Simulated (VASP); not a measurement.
Level of theory: PBE GGA, VASP's PBE PAW potentials (set 64) (plane waves; VASP).

VASP input:

POSCAR:
```
RuSi
1
    4.6678090259     0.0000000000     0.0000000000
    0.0000000000     4.6678090259     0.0000000000
    0.0000000000     0.0000000000     4.6678090259
Si Ru
4 4
Direct
  0.1607339790   0.3392660210   0.6607339790
  0.6607339790   0.1607339790   0.3392660210
  0.8392660210   0.8392660210   0.8392660210
  0.3392660210   0.6607339790   0.1607339790
  0.8669819832   0.6330180168   0.3669819832
  0.3669819832   0.8669819832   0.6330180168
  0.1330180168   0.1330180168   0.1330180168
  0.6330180168   0.3669819832   0.8669819832
```

**INCAR**
```
ISMEAR  =  0
ALGO  =  Normal
ENCUT  =  500   ! plane-wave cut-off (eV)
LREAL  =  F   ! projection in real space or not
PSTRESS  =  200   ! kbar
LCHARG  =  F
GGA  =  PE   ! PBE
LASPH  =  T   ! aspherical one-centre terms
SIGMA  =  0.05   ! width (eV)
EDIFFG  =  -0.02   ! ionic stop
NSW  =  40   ! most ionic steps
LWAVE  =  F
SYSTEM  =  RuSi
IBRION  =  2   ! conjugate gradients
LMAXMIX  =  4   ! l cut-off of mixed one-centre charges
NELM  =  100   ! most electronic steps
PREC  =  Accurate
ISIF  =  3   ! ions, shape and volume
EDIFF  =  1E-6   ! SCF stop (eV)
```

**KPOINTS**
```
Automatic mesh
0
Gamma
5 5 5
0 0 0
```

POTCAR, in this order: Si Ru_pv (PBE.64 set). Program: vasp_std.

The resulting files:

File OSZICAR:
```
...
DAV:  11    -0.635476700320E+02    0.28292E-04   -0.26676E-04  1094   0.952E-02    0.546E-02
DAV:  12    -0.635476712932E+02   -0.12612E-05   -0.14383E-05  1110   0.223E-02    0.120E-02
DAV:  13    -0.635476678982E+02    0.33949E-05   -0.22208E-06   660   0.911E-03    0.411E-03
DAV:  14    -0.635476675696E+02    0.32870E-06   -0.31842E-07   557   0.328E-03
   1 F= -.50851909E+02 E0= -.50851907E+02  d E =-.508519E+02
       N       E                     dE             d eps       ncg     rms          rms(c)
DAV:   1    -0.766824451855E+02   -0.13135E+02   -0.30173E+02   994   0.134E+02    0.534E+01
DAV:   2    -0.621284103763E+02    0.14554E+02   -0.91005E+01   991   0.614E+01    0.136E+01
DAV:   3    -0.615974398212E+02    0.53097E+00   -0.30412E+00  1059   0.105E+01    0.541E+00
DAV:   4    -0.614765975814E+02    0.12084E+00   -0.11061E+00   993   0.500E+00    0.252E+00
DAV:   5    -0.614751256618E+02    0.14719E-02   -0.34428E-02  1110   0.934E-01    0.185E+00
DAV:   6    -0.614801199888E+02   -0.49943E-02   -0.98276E-03  1035   0.511E-01    0.130E-01
DAV:   7    -0.614798941090E+02    0.22588E-03   -0.67386E-04  1070   0.120E-01    0.417E-02
DAV:   8    -0.614798794905E+02    0.14618E-04   -0.43126E-05  1179   0.324E-02    0.187E-02
DAV:   9    -0.614798770000E+02    0.24905E-05   -0.26968E-06   787   0.104E-02    0.593E-03
DAV:  10    -0.614798770320E+02   -0.31995E-07   -0.30928E-07   554   0.351E-03
   2 F= -.50177978E+02 E0= -.50177978E+02  d E =0.673931E+00
       N       E                     dE             d eps       ncg     rms          rms(c)
DAV:   1    -0.727013878756E+02   -0.11222E+02   -0.17221E+02   972   0.105E+02    0.251E+01
DAV:   2    -0.647405294916E+02    0.79609E+01   -0.96288E+01  1018   0.561E+01    0.830E+00
DAV:   3    -0.632988663337E+02    0.14417E+01   -0.64165E+00  1007   0.141E+01    0.419E+00
DAV:   4    -0.632544415365E+02    0.44425E-01   -0.58268E-01  1071   0.278E+00    0.259E+00
DAV:   5    -0.632622825978E+02   -0.78411E-02   -0.12143E-01  1035   0.216E+00    0.659E-01
DAV:   6    -0.632624052613E+02   -0.12266E-03   -0.20286E-02  1080   0.774E-01    0.250E-01
DAV:   7    -0.632632952281E+02   -0.88997E-03   -0.15605E-03  1190   0.197E-01    0.846E-02
DAV:   8    -0.632632952066E+02    0.21545E-07   -0.86516E-05  1110   0.454E-02    0.291E-02
DAV:   9    -0.632632993335E+02   -0.41269E-05   -0.56732E-05  1075   0.457E-02    0.107E-02
DAV:  10    -0.632632978225E+02    0.15110E-05   -0.86900E-06   952   0.168E-02    0.368E-03
DAV:  11    -0.632632976154E+02    0.20717E-06   -0.25421E-07   545   0.271E-03
   3 F= -.50953744E+02 E0= -.50953743E+02  d E =-.101835E+00
       N       E                     dE             d eps       ncg     rms          rms(c)
DAV:   1    -0.632529837917E+02    0.10314E-01   -0.20505E-02   983   0.112E+00    0.334E-01
DAV:   2    -0.632519968965E+02    0.98690E-03   -0.86527E-03   991   0.567E-01    0.960E-02
DAV:   3    -0.632518930992E+02    0.10380E-03   -0.51306E-04  1000   0.131E-01    0.257E-02
DAV:   4    -0.632518930053E+02    0.93901E-07   -0.84423E-05  1022   0.333E-02    0.892E-03
DAV:   5    -0.632518932716E+02   -0.26632E-06   -0.66925E-06  1017   0.142E-02
   4 F= -.50953851E+02 E0= -.50953849E+02  d E =-.101942E+00
       N       E                     dE             d eps       ncg     rms          rms(c)
DAV:   1    -0.632445079033E+02    0.73851E-02   -0.96473E-03   983   0.769E-01    0.228E-01
DAV:   2    -0.632440431457E+02    0.46476E-03   -0.40634E-03   991   0.388E-01    0.661E-02
DAV:   3    -0.632439960380E+02    0.47108E-04   -0.24021E-04   991   0.897E-02    0.177E-02
DAV:   4    -0.632439973842E+02   -0.13462E-05   -0.39399E-05   937   0.227E-02    0.609E-03
DAV:   5    -0.632439977284E+02   -0.34414E-06   -0.31177E-06   861   0.102E-02
   5 F= -.50953824E+02 E0= -.50953822E+02  d E =-.101915E+00
       N       E                     dE             d eps       ncg     rms          rms(c)
DAV:   1    -0.632197134093E+02    0.24284E-01   -0.24887E+00  1147   0.180E+01    0.436E-01
DAV:   2    -0.632327775631E+02   -0.13064E-01   -0.15972E-01   952   0.278E+00    0.157E-01
DAV:   3    -0.632327978597E+02   -0.20297E-04   -0.21423E-03  1241   0.270E-01    0.950E-02
DAV:   4    -0.632327358083E+02    0.62051E-04   -0.44494E-04  1008   0.923E-02    0.295E-02
DAV:   5    -0.632327293188E+02    0.64895E-05   -0.69796E-05  1027   0.513E-02    0.230E-02
DAV:   6    -0.632327299469E+02   -0.62810E-06   -0.45824E-06   963   0.136E-02
   6 F= -.50960891E+02 E0= -.50960889E+02  d E =-.706742E-02
       N       E                     dE             d eps       ncg     rms          rms(c)
DAV:   1    -0.631861238568E+02    0.46605E-01   -0.47114E+00  1147   0.248E+01    0.606E-01
DAV:   2    -0.632108388331E+02   -0.24715E-01   -0.30299E-01   952   0.383E+00    0.215E-01
DAV:   3    -0.632108825088E+02   -0.43676E-04   -0.40654E-03  1241   0.372E-01    0.131E-01
DAV:   4    -0.632107643643E+02    0.11814E-03   -0.84154E-04  1008   0.127E-01    0.395E-02
DAV:   5    -0.632107527594E+02    0.11605E-04   -0.12623E-04  1027   0.685E-02    0.315E-02
DAV:   6    -0.632107534400E+02   -0.68054E-06   -0.87887E-06   998   0.190E-02
   7 F= -.50964100E+02 E0= -.50964097E+02  d E =-.102760E-01
       N       E                     dE             d eps       ncg     rms          rms(c)
DAV:   1    -0.632123980391E+02   -0.16453E-02   -0.22508E-02  1147   0.172E+00    0.402E-02
DAV:   2    -0.632125153502E+02   -0.11731E-03   -0.14223E-03   949   0.264E-01    0.152E-02
DAV:   3    -0.632125154993E+02   -0.14916E-06   -0.18904E-05  1225   0.253E-02    0.893E-03
DAV:   4    -0.632125147770E+02    0.72230E-06   -0.38333E-06   875   0.883E-03
   8 F= -.50964123E+02 E0= -.50964120E+02  d E =-.102991E-01
       N       E                     dE             d eps       ncg     rms          rms(c)
DAV:   1    -0.632791467778E+02   -0.66631E-01   -0.41360E-01   986   0.544E+00    0.137E+00
DAV:   2    -0.632620608039E+02    0.17086E-01   -0.15278E-01   994   0.240E+00    0.381E-01
DAV:   3    -0.632601926940E+02    0.18681E-02   -0.89653E-03   997   0.554E-01    0.109E-01
DAV:   4    -0.632600724117E+02    0.12028E-03   -0.15370E-03  1057   0.149E-01    0.378E-02
DAV:   5    -0.632600575463E+02    0.14865E-04   -0.12019E-04  1089   0.610E-02    0.364E-02
DAV:   6    -0.632600564441E+02    0.11023E-05   -0.12510E-05  1024   0.192E-02    0.346E-03
DAV:   7    -0.632600560320E+02    0.41202E-06   -0.14828E-06   603   0.593E-03
   9 F= -.50963291E+02 E0= -.50963288E+02  d E =0.832217E-03
       N       E                     dE             d eps       ncg     rms          rms(c)
DAV:   1    -0.632356928447E+02    0.24364E-01   -0.22232E-01   986   0.399E+00    0.102E+00
DAV:   2    -0.632264372658E+02    0.92556E-02   -0.79897E-02   994   0.174E+00    0.281E-01
DAV:   3    -0.632255238020E+02    0.91346E-03   -0.45682E-03   997   0.396E-01    0.799E-02
DAV:   4    -0.632254841194E+02    0.39683E-04   -0.79013E-04  1060   0.109E-01    0.284E-02
DAV:   5    -0.632254827324E+02    0.13870E-05   -0.55758E-05  1089   0.410E-02    0.282E-02
DAV:   6    -0.632254942656E+02   -0.11533E-04   -0.67603E-06   984   0.140E-02    0.261E-03
DAV:   7    -0.632254944295E+02   -0.16396E-06   -0.66004E-07   571   0.398E-03
  10 F= -.50964243E+02 E0= -.50964240E+02  d E =-.120174E-03
       N       E                     dE             d eps       ncg     rms          rms(c)
DAV:   1    -0.632235271577E+02    0.19671E-02   -0.10659E-02  1058   0.112E+00    0.474E-02
DAV:   2    -0.632235618171E+02   -0.34659E-04   -0.71075E-04   981   0.187E-01    0.149E-02
DAV:   3    -0.632235607897E+02    0.10275E-05   -0.11784E-05  1131   0.213E-02    0.911E-03
DAV:   4    -0.632235606341E+02    0.15556E-06   -0.47482E-06   920   0.104E-02
  11 F= -.50964302E+02 E0= -.50964299E+02  d E =-.588667E-04
```

**OUTCAR**
```
------------------------ aborting loop because EDIFF is reached ----------------------------------------
  FORCE on cell =-STRESS in cart. coord.  units (eV):
  Direction    XX          YY          ZZ          XY          YZ          ZX
  --------------------------------------------------------------------------------------
  Total       12.2500298     12.2500298     12.2500298      0.0000000      0.0000000      0.0000000
  in kB      199.8494406    199.8494406    199.8494406      0.0000000      0.0000000      0.0000000
  external PRESSURE =      -0.1505594 kB  Pullay stress =     200.0000000 kB
  volume of cell :       98.21
      direct lattice vectors                 reciprocal lattice vectors
     4.613688446  0.000000000 -0.000000000     0.216746322 -0.000000000  0.000000000
     0.000000000  4.613688446 -0.000000000    -0.000000000  0.216746322  0.000000000
    -0.000000000 -0.000000000  4.613688446     0.000000000  0.000000000  0.216746322
 POSITION                                       TOTAL-FORCE (eV/Angst)
 -----------------------------------------------------------------------------------
      0.73682      1.57002      3.04367        -0.000447      0.000447     -0.000447
      3.04367      0.73682      1.57002        -0.000447     -0.000447      0.000447
      3.87686      3.87686      3.87686         0.000447      0.000447      0.000447
      1.57002      3.04367      0.73682         0.000447     -0.000447     -0.000447
      3.98788      2.93266      1.68103        -0.000720      0.000720     -0.000720
      1.68103      3.98788      2.93266        -0.000720     -0.000720      0.000720
      0.62581      0.62581      0.62581         0.000720      0.000720      0.000720
      2.93266      1.68103      3.98788         0.000720     -0.000720     -0.000720
 -----------------------------------------------------------------------------------
    total drift:                               -0.000000     -0.000000     -0.000000
  FREE ENERGIE OF THE ION-ELECTRON SYSTEM (eV)
  ---------------------------------------------------
  free  energy   TOTEN  =       -63.2235606341 eV

  energy  without entropy=      -63.2235550626  energy(sigma->0) =      -63.22355785
  enthalpy is  TOTEN    =       -50.9643020545 eV   P V=       12.2592585796

 reached required accuracy - stopping structural energy minimisation
```
(Selected blocks of OUTCAR.)

CONTCAR:
```
RuSi
   1.00000000000000
     4.6136884463520547    0.0000000000000000   -0.0000000000000000
     0.0000000000000000    4.6136884463520547   -0.0000000000000000
    -0.0000000000000000   -0.0000000000000000    4.6136884463520547
  Si              Ru
     4     4
Direct
     0.1597039374080117    0.3402960625919882    0.6597039374080117
     0.6597039374080117    0.1597039374080117    0.3402960625919882
     0.8402960625919883    0.8402960625919883    0.8402960625919883
     0.3402960625919882    0.6597039374080117    0.1597039374080117
     0.8643577089118467    0.6356422910881533    0.3643577089118467
     0.3643577089118467    0.8643577089118467    0.6356422910881533
     0.1356422910881533    0.1356422910881533    0.1356422910881533
     0.6356422910881533    0.3643577089118467    0.8643577089118467
```

Energy and stress use the plane-wave basis of the starting cell.

The compound is RuSi in the B20 structure. This run relaxes it under an external pressure of 20 GPa. Symmetry was kept, so distortions that lower it aren't found.
